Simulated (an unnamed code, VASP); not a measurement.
# CoSi2 (CoSi2 strained to the junction's net): VASP beside the unnamed code, part 2 of 2

One calculation is typed for both programs; each brings its own data sets. How far apart do they land? The cell is generated by rule, not measured, and may not be a known phase. Of the first pair: The structure shown is the start of the unnamed-code relaxation below; VASP solves that cell, so the two are compared at the walk's first step.

VASP 6.6.1 and the unnamed code.

So far: Starting point; the unnamed code: relaxation, PBE; VASP: single point, PBE, start cell, pair 1.

### Step 3. VASP: single point, PBE, start cell, pair 1 (continued)

Level of this step: PBE, no spin polarisation; plane waves and PAW (Si, Co); invented cell (VASP).

Numbers of over 12 decimals in the logs are rounded to 6 here.

From OUTCAR (step 3):

```text
ion  position               nearest neighbor table
   1  0.000  0.000  0.000-   7 2.24   7 2.24   7 2.24   9 2.39   6 2.63   2 2.63   6 2.63   2 2.63
                             2 2.63   6 2.63
   2  0.333  0.667  0.167-   7 2.24   7 2.24   7 2.24   8 2.39   3 2.63   3 2.63   1 2.63   1 2.63
                             3 2.63   1 2.63
   3  0.667  0.333  0.333-   8 2.24   8 2.24   8 2.24   7 2.39   2 2.63   2 2.63   4 2.63   4 2.63
                             2 2.63   4 2.63
   4  0.000  0.000  0.500-   8 2.24   8 2.24   8 2.24   9 2.39   5 2.63   3 2.63   5 2.63   3 2.63
                             5 2.63   3 2.63
   5  0.333  0.667  0.667-   9 2.24   9 2.24   9 2.24   8 2.39   6 2.63   6 2.63   4 2.63   4 2.63
                             6 2.63   4 2.63
   6  0.667  0.333  0.833-   9 2.24   9 2.24   9 2.24   7 2.39   5 2.63   5 2.63   1 2.63   1 2.63
                             5 2.63   1 2.63
   7  0.667  0.333  0.083-   1 2.24   1 2.24   2 2.24   2 2.24   1 2.24   2 2.24   3 2.39   6 2.39

  LATTYP: Found a hexagonal cell.
 ALAT       =     3.6200000000
 C/A-ratio  =     2.6451491713

 Subroutine GETGRP returns: Found 12 space group operations
 (whereof  6 operations were pure point group operations)

The static configuration has the point symmetry C_3v.
 The point group associated with its full space group is D_3d.

 Found     50 irreducible k-points:

   k-points           NKPTS =     50   k-points in BZ     NKDIM =     50   number of bands    NBANDS=     34

   dimension x,y,z NGX =    28 NGY =   28 NGZ =   72
   dimension x,y,z NGXF=    56 NGYF=   56 NGZF=  144

   ENCUT  =  520.0 eV  38.22 Ry    6.18 a.u.   6.73  6.73 17.80*2*pi/ulx,y,z

   NELECT =      51.0000    total number of electrons

 k-points in reciprocal lattice and weights: Automatic mesh
   0.00000000  0.00000000  0.00000000       0.002
   0.08333333 -0.00000000  0.00000000       0.014
   0.16666667 -0.00000000  0.00000000       0.014
   0.25000000 -0.00000000  0.00000000       0.014
   0.33333333  0.00000000  0.00000000       0.014
   0.41666667  0.00000000  0.00000000       0.014
   0.50000000 -0.00000000  0.00000000       0.007
   0.08333333  0.08333333  0.00000000       0.014
   0.16666667  0.08333333  0.00000000       0.028
[...]
-0.25000000 -0.41666667  0.33333333       0.028
   0.33333333  0.33333333  0.33333333       0.009

 average (electrostatic) potential at core
       1 -78.5559       2 -78.5559       3 -78.5559       4 -78.5559       5 -78.5559
       6 -78.5559       7 -77.5590       8 -77.5590       9 -77.5590

 E-fermi :  10.9487

 k-point     1 :       0.0000    0.0000    0.0000
  band No.  band energies     occupation
    ...
     16       8.8278      2.00000
     17       8.8278      2.00000
     18       8.8278      2.00000
     19       9.3198      2.00000
     20       9.3198      2.00000
     21      11.7107      0.00098
     22      11.7619      0.00059
     23      11.7619      0.00059
     24      11.7619      0.00059
     25      11.7619      0.00059
    ...

 k-point     2 :       0.0833   -0.0000    0.0000
  band No.  band energies     occupation
    ...
     17       8.9926      2.00000
     18       9.0169      2.00000
     19       9.2122      2.00000
     20       9.2494      2.00000
     21      10.9741      0.87394
     22      11.2156      0.12974
     23      11.6382      0.00202
     24      11.9029      0.00014
     25      11.9756      0.00007
     26      13.0394      0.00000
    ...

 k-point     3 :       0.1667   -0.0000    0.0000
  band No.  band energies     occupation
    ...
     19       9.1121      2.00000
     20       9.1287      2.00000
     21      10.2070      1.99880
     22      10.5739      1.95396
     23      10.9975      0.76085
     24      11.5844      0.00347
     25      11.7824      0.00048
     26      12.4077      0.00000
     27      12.7375      0.00000
     28      13.2570      0.00000
    ...

  Total       14.7517174     14.7517178     -1.7449903      0.0000000     -0.0000000      0.0000000
  in kB      217.4936836    217.4936890    -25.7274701      0.0000000     -0.0000000      0.0000000
  external PRESSURE =     136.4199675 kB  Pullay stress =       0.0000000 kB

  energy-cutoff  :      520.00
  volume of cell :      108.67
      direct lattice vectors                 reciprocal lattice vectors
     3.620000000  0.000000000  0.000000000     0.276243094  0.159489023  0.000000000
    -1.810000000  3.135012000  0.000000000     0.000000000  0.318978045  0.000000000
     0.000000000  0.000000000  9.575440000     0.000000000  0.000000000  0.104433843

 POSITION                                       TOTAL-FORCE (eV/Angst)
 -----------------------------------------------------------------------------------
      0.00000      0.00000      0.00000         0.000000     -0.000000     -0.809405
     -0.00000      2.09001      1.59591        -0.000000      0.000000      0.809405
      1.81000      1.04500      3.19181         0.000000      0.000000     -0.809405
      0.00000      0.00000      4.78772        -0.000000     -0.000000      0.809405
     -0.00000      2.09001      6.38363         0.000000     -0.000000     -0.809405
      1.81000      1.04500      7.97953        -0.000000      0.000000      0.809405
      1.81000      1.04500      0.79795         0.000000     -0.000000      0.000000
     -0.00000      2.09001      3.98977        -0.000000     -0.000000     -0.000000
      0.00000      0.00000      7.18158        -0.000000     -0.000000      0.000000
 -----------------------------------------------------------------------------------
    total drift:                                0.000000     -0.000000      0.000000

  FREE ENERGIE OF THE ION-ELECTRON SYSTEM (eV)
  ---------------------------------------------------
  free  energy   TOTEN  =       -57.2495684298 eV

  energy  without entropy=      -57.1451215672  energy(sigma->0) =      -57.19734500

 total charge
# of ion       s       p       d       tot
------------------------------------------
    1        0.719   0.912   0.000   1.632
    2        0.719   0.912   0.000   1.632
    3        0.719   0.912   0.000   1.632
    4        0.719   0.912   0.000   1.632
    5        0.719   0.912   0.000   1.632
    6        0.719   0.912   0.000   1.632
    7        0.576   0.795   7.667   9.038
    8        0.576   0.795   7.667   9.038
    9        0.576   0.795   7.667   9.038
--------------------------------------------------
tot          6.044   7.859  23.001  36.904

[... 3 further parts left out ...]
```

This run has no spin polarisation, so a moment on Co, if there is one, isn't seen. Its electron count is odd, so without a moment it is a metal by construction.

### Step 4. Side by side

Known differences besides the potentials themselves: the data sets hold 75 valence electrons in the unnamed code (on its default PAW (the set named soft_2) files) and 51 in VASP; the cutoff is 420 eV in the unnamed code and 520 eV in VASP. Total energies have different zeros and are not compared.

Forces (eV/Å; atoms numbered as in POSCAR):

```csv
atom,"unnamed code x, y, z","VASP x, y, z"
Si1,"0.000, 0.000, -0.809","0.000, 0.000, -0.809"
Si2,"0.000, 0.000, 0.809","0.000, 0.000, 0.809"
Si3,"0.000, 0.000, -0.809","0.000, 0.000, -0.809"
Si4,"0.000, 0.000, 0.809","0.000, 0.000, 0.809"
Si5,"0.000, 0.000, -0.809","0.000, 0.000, -0.809"
Si6,"0.000, 0.000, 0.809","0.000, 0.000, 0.809"
Co7,"0.000, 0.000, 0.000","0.000, 0.000, 0.000"
Co8,"0.000, 0.000, 0.000","0.000, 0.000, 0.000"
Co9,"0.000, 0.000, 0.000","0.000, 0.000, 0.000"
```

The forces differ by 0.3 meV/Å r.m.s., which is 0.1 % of the r.m.s. force of 0.382 eV/Å (both taken over all components).

### Step 5. The unnamed code: relaxation, PBE

This run makes the geometry at which the two programs are then compared. The cell compared in this pair holds 111.20 Å³, against 108.67 Å³ for the pair before.

The structure compared here is the end of the unnamed-code relaxation.

This is the run of step 2 again, met here at its other cell.

### Step 6. VASP: single point, PBE, cell relaxed in part, pair 2

The same cell, functional, mesh and smearing now go to VASP, with its own data sets.

Input file INCAR:

```
SYSTEM = CoSi2
PREC = Accurate
ENCUT = 600
EDIFF = 1E-06
NELM = 120
ISMEAR = -1
SIGMA = 0.1
LREAL = .FALSE.
ALGO = Normal
GGA = PE
NBANDS = 34
LASPH = .TRUE.
LORBIT = 11
LWAVE = .FALSE.
LCHARG = .FALSE.
ISIF = 2
GGA_COMPAT = .FALSE.
KPAR = 2
```

Input file POSCAR:

```
CoSi2
1.0
    3.6200000000      0.0000000000      0.0000000000
   -1.8100000000      3.1350119617      0.0000000000
    0.0000000000      0.0000000000      9.7988581518
Si Co
6 3
Direct
    0.0000000000      1.0000000000      0.9893801317
    0.3333333333      0.6666666667      0.1772865350
    0.6666666667      0.3333333333      0.3227134650
    0.0000000000      1.0000000000      0.5106198683
    0.3333333333      0.6666666667      0.6560467983
    0.6666666667      0.3333333333      0.8439532017
    0.6666666667      0.3333333333      0.0833333333
    0.3333333333      0.6666666667      0.4166666667
    0.0000000000      1.0000000000      0.7500000000
```

Input file KPOINTS:

```
Automatic mesh
0
Gamma
12 12 3
0 0 0
```

Potentials, in the order of the species: Si and Co (PBE family, release 64).

On the command line:

```console
> mpirun -np 2 vasp_std
```

Output:

```text
[... set-up lines as in an earlier step ...]
 entering main loop
       N       E                     dE             d eps       ncg     rms          rms(c)
DAV:   1     0.351295429089E+03    0.35130E+03   -0.23160E+04  3400   0.171E+03
DAV:   2    -0.303232681836E+02   -0.38162E+03   -0.36622E+03  3400   0.369E+02
DAV:   3    -0.606053089622E+02   -0.30282E+02   -0.28790E+02  4094   0.118E+02
DAV:   4    -0.619020951892E+02   -0.12968E+01   -0.12806E+01  4242   0.227E+01
[...]
DAV:  14    -0.574804769574E+02    0.32840E-04   -0.19254E-04  5186   0.182E-01    0.155E-02
DAV:  15    -0.574804781787E+02   -0.12213E-05   -0.63364E-06  3954   0.146E-02    0.123E-02
DAV:  16    -0.574804784629E+02   -0.28415E-06   -0.52230E-07  2208   0.423E-03
   1 F= -.57480478E+02 E0= -.57427190E+02  d E =-.106577E+00
```

From OUTCAR (step 6):

```text
  Total        8.3935305      8.3935305     -0.0728406      0.0000000      0.0000000      0.0000000
  in kB      120.9294315    120.9294315     -1.0494476      0.0000000      0.0000000      0.0000000
  external PRESSURE =      80.2698051 kB  Pullay stress =       0.0000000 kB

 POSITION                                       TOTAL-FORCE (eV/Angst)
 -----------------------------------------------------------------------------------
      0.00000      0.00000      9.69480         0.000000     -0.000000     -0.006831
     -0.00000      2.09001      1.73721        -0.000000     -0.000000      0.006831
      1.81000      1.04500      3.16222         0.000000      0.000000     -0.006831
      0.00000      0.00000      5.00349        -0.000000     -0.000000      0.006831
     -0.00000      2.09001      6.42851        -0.000000      0.000000     -0.006831
      1.81000      1.04500      8.26978         0.000000      0.000000      0.006831
      1.81000      1.04500      0.81657         0.000000     -0.000000     -0.000000
     -0.00000      2.09001      4.08286        -0.000000     -0.000000     -0.000000
      0.00000      0.00000      7.34914        -0.000000     -0.000000     -0.000000
 -----------------------------------------------------------------------------------
    total drift:                               -0.000000      0.000000     -0.000000

  FREE ENERGIE OF THE ION-ELECTRON SYSTEM (eV)
  ---------------------------------------------------
  free  energy   TOTEN  =       -57.4804784629 eV

  energy  without entropy=      -57.3739014796  energy(sigma->0) =      -57.42718997

[... 1 part as in an earlier step ...]

[... 2 further parts left out ...]
[key lines of the parts left out:]
E-fermi :  10.6351
```

The run ends at a pressure of 8.03 GPa, with forces up to 0.0068 eV/Å.

### Step 7. Side by side

What differs besides the data sets and the points named for the pairs above, as far as they apply: the data sets hold 75 valence electrons in the unnamed code (on its default PAW (the set named soft_2) files) and 51 in VASP; the cutoff is 420 eV in the unnamed code and 600 eV in VASP; the unnamed code's pressure holds a Pulay correction, VASP's none. Total energies have different zeros and are not compared.

Compared:

| quantity | unnamed code | VASP | difference |
| --- | --- | --- | --- |
| pressure (GPa) | 8.22 | 8.03 | +0.20 |

The largest component of a force difference here is 5 meV/Å.

### Step 8. Results

| Quantity | Value |
| --- | --- |
| r.m.s. force difference (single point, PBE, start cell, pair 1) | 0.086 % of the r.m.s. force |
| difference in pressure (single point, PBE, cell relaxed in part, pair 2) | 0.20 GPa |

The difference in pressure is 0.20 GPa (single point, PBE, cell relaxed in part, pair 2), within the 1 GPa picked in this series as the mark of a large difference. The data sets hold unlike numbers of valence electrons (75 in the unnamed code and 51 in VASP), so part of the differences may come from the potentials. How closely two codes agree says nothing of how well the functional describes the real material.

[Lines on the potential files, build, host, timing and source positions are cut from VASP's logs without a mark.]

[Logs are printed without paths, hosts, clocks, repeated set-up lines and the standing remarks that a program may print on its own settings, such as how far it seeks lower states.]

[Hosts, paths, dates, database ids (printed as entryN), source tags and the programs' standing remarks are cut or masked in the printed files.]

[VASP runs that did not converge can be left out without a line of their own.]
